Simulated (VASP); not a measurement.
Consider the following.

```
CELL_PARAMETERS angstrom
      1.50316    -2.60355     0.00000
      1.50316     2.60355     0.00000
      0.00000     0.00000     3.29222
ATOMIC_POSITIONS crystal
  Al 0.00000 0.00000 0.00000
  B  0.33333 0.66667 0.50000
  B  0.66667 0.33333 0.50000
```

These are PBE GGA, VASP's PBE PAW potentials (set 64) (plane waves; VASP 6.6.1) values and carry that method's errors. Numerical set-up: 650 eV cut-off, 11×11×8 Γ-centred mesh, first-order Methfessel-Paxton smearing of 0.10 eV, potentials Al B.

Finite-difference elastic constants of metals are sensitive to mesh and smearing; shear constants can be off by tens of GPa.

Question: Give the elastic stiffness tensor with the ions relaxed (GPa, in the frame of the cell).

Answer: 
```csv
,xx,yy,zz,yz,xz,xy
xx,576,103,-16.5,0.0,0.0,0.0
yy,103,576,-16.5,0.0,0.0,0.0
zz,-16.5,-16.5,417,0.0,0.0,0.0
yz,0.0,0.0,0.0,28.7,0.0,0.0
xz,0.0,0.0,0.0,0.0,28.7,0.0
xy,0.0,0.0,0.0,0.0,0.0,236
```

Question: Predict the Hill bulk modulus, Hill shear modulus, Young's modulus, Poisson's ratio.

Answer: 
```
Property             Result
------------------  -------
Hill bulk modulus   185 GPa
Hill shear modulus  110 GPa
Young's modulus     275 GPa
Poisson's ratio       0.252
```

The compound is AlB2 in the AlB2 type structure. It was relaxed first. The electron count is odd and the run is not spin-polarised, which forces a metal.
